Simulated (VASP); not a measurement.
# Hf3Te (Pm-3m) in VASP: further runs

The runs below take Hf3Te through single point, relaxation of cell and atoms, with PBE.

Everything below comes from runs of VASP 6.6.1. Logs are shortened: lines on timing, memory, paths and dates and some standing lists are left out, and cuts for length are marked.

### Step 1. The structure

Symmetry: Pm-3m, No. 221, cubic system. Conventional cell: a = 5.303 Å, b = 5.303 Å, c = 5.303 Å, α = 90.00°, β = 90.00°, γ = 90.00°. Hf (site symmetry 4/mmm) has 2 Te at 2.65 Å as nearest neighbours. Te (site symmetry m-3m) is surrounded by 6 Hf at 2.65 Å.

The cell was built by a generator and needn't be a form met in nature.

### Step 2. Single point, PBE

Contents of INCAR:

```
PREC = Accurate
ENCUT = 520
EDIFF = 1E-7
ISMEAR = 0
SIGMA = 0.1
LREAL = False
LASPH = True
NELM = 100
ALGO = Fast
ISIF = 2
LWAVE = False
LCHARG = False
GGA = PE
NBANDS = 26
```

Contents of KPOINTS:

```
Automatic mesh
0
Gamma
  10 10 10
```

Contents of POSCAR:

```
Hf3Te
1.0
    5.3032360957      0.0000000000      0.0000000000
    0.0000000000      5.3032360957      0.0000000000
    0.0000000000      0.0000000000      5.3032360957
Hf Te
3 1
Direct
    0.5000000000      0.0000000000      0.0000000000
    0.0000000000      0.5000000000      0.0000000000
    0.0000000000      0.0000000000      0.5000000000
    0.0000000000      0.0000000000      0.0000000000
```

Potentials or basis: VASP PAW PBE potentials, release 64 (Hf_pv, Te).

Command:

```sh
cat potpaw_PBE.64/Hf_pv/POTCAR potpaw_PBE.64/Te/POTCAR > POTCAR
mpirun -np 1 vasp_std > vasp.out
```

OUTCAR:

```text
PREC = Accurate
   ENCUT = 520
   EDIFF = 1E-7
   ISMEAR = 0
   LREAL = False
   LASPH = True
   NELM = 100
   ISIF = 2
   GGA = PE

 ion  position               nearest neighbor table
   1  0.500  0.000  0.000-   4 2.65   4 2.65   2 3.75   3 3.75   2 3.75   2 3.75   3 3.75   3 3.75
                             3 3.75   2 3.75
   2  0.000  0.500  0.000-   4 2.65   4 2.65   1 3.75   3 3.75   1 3.75   3 3.75   3 3.75   3 3.75
                             1 3.75   1 3.75
   3  0.000  0.000  0.500-   4 2.65   4 2.65   1 3.75   1 3.75   2 3.75   2 3.75   2 3.75   2 3.75
                             1 3.75   1 3.75
   4  0.000  0.000  0.000-   1 2.65   2 2.65   3 2.65   3 2.65   2 2.65   1 2.65

  LATTYP: Found a simple cubic cell.
 ALAT       =     5.3032360957

  Lattice vectors:

 A1 = (   5.3032360957,   0.0000000000,   0.0000000000)
 A2 = (   0.0000000000,   5.3032360957,   0.0000000000)
 A3 = (   0.0000000000,   0.0000000000,   5.3032360957)

Analysis of symmetry for initial positions (statically):
=====================================================================
 Subroutine PRICEL returns:
 Original cell was already a primitive cell.

 Routine SETGRP: Setting up the symmetry group for a
 simple cubic supercell.

 Subroutine GETGRP returns: Found 48 space group operations
 (whereof 48 operations were pure point group operations)
 out of a pool of 48 trial point group operations.

The static configuration has the point symmetry O_h .

Analysis of symmetry for dynamics (positions and initial velocities):
=====================================================================
 Subroutine PRICEL returns:
 Original cell was already a primitive cell.

 Routine SETGRP: Setting up the symmetry group for a
 simple cubic supercell.

 Subroutine GETGRP returns: Found 48 space group operations
 (whereof 48 operations were pure point group operations)
 out of a pool of 48 trial point group operations.

The dynamic configuration has the point symmetry O_h .

 Subroutine INISYM returns: Found 48 space group operations
 (whereof 48 operations are pure point group operations),
 and found     1 'primitive' translations

----------------------------------------------------------------------------------------

                                     Primitive cell

  volume of cell :     149.1499

  direct lattice vectors                    reciprocal lattice vectors
     5.303236096  0.000000000  0.000000000     0.188564111  0.000000000  0.000000000
     0.000000000  5.303236096  0.000000000     0.000000000  0.188564111  0.000000000
     0.000000000  0.000000000  5.303236096     0.000000000  0.000000000  0.188564111

  length of vectors
     5.303236096  5.303236096  5.303236096     0.188564111  0.188564111  0.188564111

  position of ions in fractional coordinates (direct lattice)
     0.500000000  0.000000000  0.000000000
     0.000000000  0.500000000  0.000000000
     0.000000000  0.000000000  0.500000000
     0.000000000  0.000000000  0.000000000

  ion indices of the primitive-cell ions
   primitive index   ion index
                 1           1
                 2           2
                 3           3
                 4           4

----------------------------------------------------------------------------------------

 KPOINTS: Automatic mesh

Automatic generation of k-mesh.
 Grid dimensions read from file:
 generate k-points for:   10   10   10

 Generating k-lattice:

  Cartesian coordinates                     Fractional coordinates (reciprocal lattice)
     0.018856411  0.000000000  0.000000000     0.100000000  0.000000000  0.000000000
     0.000000000  0.018856411  0.000000000     0.000000000  0.100000000  0.000000000
     0.000000000  0.000000000  0.018856411     0.000000000  0.000000000  0.100000000

  Length of vectors
     0.018856411  0.018856411  0.018856411

  Shift w.r.t. Gamma in fractional coordinates (k-lattice)
     0.000000000  0.000000000  0.000000000

 Subroutine IBZKPT returns following result:
 ===========================================

 Found     56 irreducible k-points:

 Following reciprocal coordinates:
            Coordinates               Weight
  0.000000  0.000000  0.000000      1.000000
  0.100000  0.000000  0.000000      6.000000
  0.200000  0.000000  0.000000      6.000000
  0.300000  0.000000  0.000000      6.000000
  0.400000  0.000000  0.000000      6.000000
  0.500000  0.000000  0.000000      3.000000
[... 16 lines left out ...]
  0.200000  0.100000  0.100000     24.000000
  0.300000  0.100000  0.100000     24.000000
 [... further k-points ...]
   k-points           NKPTS =     56   k-points in BZ     NKDIM =     56   number of bands    NBANDS=     26
   number of dos      NEDOS =    301   number of ions     NIONS =      4
   total plane-waves  NPLWV =  64000
   dimension x,y,z NGX =    40 NGY =   40 NGZ =   40
   dimension x,y,z NGXF=    80 NGYF=   80 NGZF=   80
   ions per type =               3   1
   NGX,Y,Z   is equivalent  to a cutoff of  12.54, 12.54, 12.54 a.u.
   NGXF,Y,Z  is equivalent  to a cutoff of  25.08, 25.08, 25.08 a.u.
 SYSTEM =  unknown system
   PREC   = accura    normal or accurate (medium, high low for compatibility)
   ISTART =      0    job   : 0-new  1-cont  2-samecut
   ICHARG =      2    charge: 1-file 2-atom 10-const
   ISPIN  =      1    spin polarized calculation?
   LNONCOLLINEAR =      F non collinear calculations
   LSORBIT =      F    spin-orbit coupling
   LASPH  =      T    aspherical Exc in radial PAW
   ENCUT  =  520.0 eV  38.22 Ry    6.18 a.u.   9.86  9.86  9.86*2*pi/ulx,y,z
   NELM   =    100;   NELMIN=  2; NELMDL= -5     # of ELM steps
   EDIFF  = 0.1E-06   stopping-criterion for ELM
   LREAL  =      F    real-space projection
   EDIFFG = 0.1E-05   stopping-criterion for IOM
   NSW    =      0    number of steps for IOM
   IBRION =     -1    ionic relax: 0-MD 1-quasi-New 2-CG
   NFREE  =      0    steps in history (QN), initial steepest desc. (CG)
   ISIF   =      2    stress and relaxation
   ISYM   =      2    0-nonsym 1-usesym 2-fastsym
   POTIM  = 0.5000    time-step for ionic-motion
   TEBEG  =    0.0;   TEEND  =   0.0 temperature during run
   PSTRESS=    0.0 pullay stress
   NELECT =      36.0000    total number of electrons
   NUPDOWN=      -1.0000    fix difference up-down
   EMIN   =  10.00;   EMAX   =-10.00  energy-range for DOS
   EFERMI =   0.00;   METHOD = LEGACY
   ISMEAR =     0;   SIGMA  =   0.10  broadening in eV -4-tet -1-fermi 0-gaus
   EFERMI_NEDOS =   21; number of points for ismear=-14 and -15
   IALGO  =     68    algorithm
   IMIX   =      4    mixing-type and parameters
     AMIX     =   0.40;   BMIX     =  1.00
     AMIX_MAG =   1.60;   BMIX_MAG =  1.00
  volume/ion in A,a.u.               =      37.29       251.63
  Fermi-wavevector in a.u.,A,eV,Ry     =   1.019298  1.926195 14.136036  1.038969
  Thomas-Fermi vector in A             =   2.152804
   LORBIT       =      0    0 simple, 1 ext, 2 COOP (PROOUT), +10 PAW based schemes
   GGA     = PE    functional components
   LHFCALC =     F    Hartree Fock is set to
   AEXX    =    0.0000 exact exchange contribution
   IVDW    =     0    specifies the selected vdW correction
   LEPSILON=     F    determine dielectric tensor
   LRPA    =     F    only Hartree local field effects (RPA)
 non-spin polarized calculation
 RMM-DIIS sequential band-by-band and
 Gauss-broadening in eV      SIGMA  =   0.10
  energy-cutoff  :      520.00
  volume of cell :      149.15
 maximum number of plane-waves:      4036
 NGX is ok and might be reduce to    40
   NGX = 19   NGY = 19   NGZ = 19

 number of electron      35.9999990 magnetization

 Free energy of the ion-electron system (eV)
  ---------------------------------------------------
  ext. energy  EPLUGINS =         0.00000000
  ---------------------------------------------------
  free energy    TOTEN  =       -26.23432011 eV

  energy without entropy =      -26.21481255  energy(sigma->0) =      -26.22456633

 E-fermi :   2.4140     XC(G=0):  -8.6567

 val. band max:        2.4009754129   @ k =   0.4000   0.3000   0.3000
 cond. band min:       2.4196260018   @ k =   0.3000   0.3000   0.3000
 fundamental gap:      0.0186505890
 Fermi energy:         2.4140023424

 k-point     1 :       0.0000    0.0000    0.0000
  band No.  band energies     occupation
      1     -29.1949      2.00000
      2     -29.1949      2.00000
      3     -29.1949      2.00000
      4     -29.1331      2.00000
      5     -29.1331      2.00000
      6     -29.1331      2.00000
[... 18 lines left out ...]
     25       5.7871      0.00000
     26       6.7421      0.00000

 k-point     2 :       0.1000    0.0000    0.0000
  band No.  band energies     occupation
      1     -29.1935      2.00000
      2     -29.1935      2.00000
      3     -29.1923      2.00000
      4     -29.1334      2.00000
      5     -29.1334      2.00000
      6     -29.1331      2.00000
[... 18 lines left out ...]
     25       5.7032      0.00000
     26       5.9999      0.00000

 k-point     3 :       0.2000    0.0000    0.0000
  band No.  band energies     occupation
      1     -29.1896      2.00000
      2     -29.1896      2.00000
      3     -29.1849      2.00000
      4     -29.1343      2.00000
      5     -29.1343      2.00000
      6     -29.1333      2.00000
[... 18 lines left out ...]
     25       5.3924      0.00000
     26       5.6020      0.00000

 k-point     4 :       0.3000    0.0000    0.0000
  band No.  band energies     occupation
      1     -29.1841      2.00000
      2     -29.1841      2.00000
      3     -29.1733      2.00000
      4     -29.1359      2.00000
      5     -29.1359      2.00000
      6     -29.1334      2.00000
[... 18 lines left out ...]
     25       4.7254      0.00000
     26       5.1870      0.00000
[... 496 lines left out ...]
      1     -29.1981      2.00000
      2     -29.1856      2.00000
      3     -29.1856      2.00000
      4     -29.1354      2.00000
      5     -29.1354      2.00000
      6     -29.1302      2.00000
[... 18 lines left out ...]
     25       5.2812      0.00000
     26       5.7012      0.00000

 k-point    23 :       0.2000    0.1000    0.1000
  band No.  band energies     occupation
      1     -29.1986      2.00000
      2     -29.1818      2.00000
      3     -29.1755      2.00000
      4     -29.1385      2.00000
      5     -29.1360      2.00000
      6     -29.1283      2.00000
[... 18 lines left out ...]
     25       4.9518      0.00000
     26       5.6219      0.00000

 k-point    24 :       0.3000    0.1000    0.1000
  band No.  band energies     occupation
      1     -29.1960      2.00000
      2     -29.1764      2.00000
      3     -29.1647      2.00000
      4     -29.1422      2.00000
      5     -29.1375      2.00000
      6     -29.1267      2.00000
[... 18 lines left out ...]
     25       4.5255      0.00000
     26       5.2292      0.00000

 [... further k-points ...]

------------------------ aborting loop because EDIFF is reached ----------------------------------------

  FORCE on cell =-STRESS in cart. coord.  units (eV):
  Direction    XX          YY          ZZ          XY          YZ          ZX
  --------------------------------------------------------------------------------------
  -------------------------------------------------------------------------------------
  Total       -0.1833357     -0.1833357     -0.1833357     -0.0000000     -0.0000000     -0.0000000
  in kB       -1.9694039     -1.9694039     -1.9694039     -0.0000000     -0.0000000     -0.0000000
  external PRESSURE =      -1.9694039 kB  Pullay stress =       0.0000000 kB

 VOLUME and BASIS-vectors are now :
 -----------------------------------------------------------------------------
  energy-cutoff  :      520.00
  volume of cell :      149.15
      direct lattice vectors                 reciprocal lattice vectors
     5.303236096  0.000000000  0.000000000     0.188564111  0.000000000  0.000000000
     0.000000000  5.303236096  0.000000000     0.000000000  0.188564111  0.000000000
     0.000000000  0.000000000  5.303236096     0.000000000  0.000000000  0.188564111

 POSITION                                       TOTAL-FORCE (eV/Angst)
 -----------------------------------------------------------------------------------
      2.65162      0.00000      0.00000         0.000000      0.000000      0.000000
      0.00000      2.65162      0.00000         0.000000      0.000000      0.000000
      0.00000      0.00000      2.65162         0.000000      0.000000      0.000000
      0.00000      0.00000      0.00000         0.000000      0.000000      0.000000
 -----------------------------------------------------------------------------------
    total drift:                               -0.000000     -0.000000     -0.000000

  FREE ENERGIE OF THE ION-ELECTRON SYSTEM (eV)
  ---------------------------------------------------
  free  energy   TOTEN  =       -26.2343201098 eV

  energy  without entropy=      -26.2148125476  energy(sigma->0) =      -26.22456633
```

It took 6.5 min on 1 thread of Intel Xeon Platinum 8259CL at 2.50GHz (Skylake/Cascade Lake), shared host; peak memory 0.37 GiB.

Results:

| Property | Result |
| --- | --- |
| Free energy | -26.2343 eV |
| Pressure | -0.2 GPa |
| Band gap on the k mesh | none (metal or under the smearing width) |

Spin-orbit coupling is left out, which matters for the levels of Hf, Te.

(Continued in part 2 of 2.)
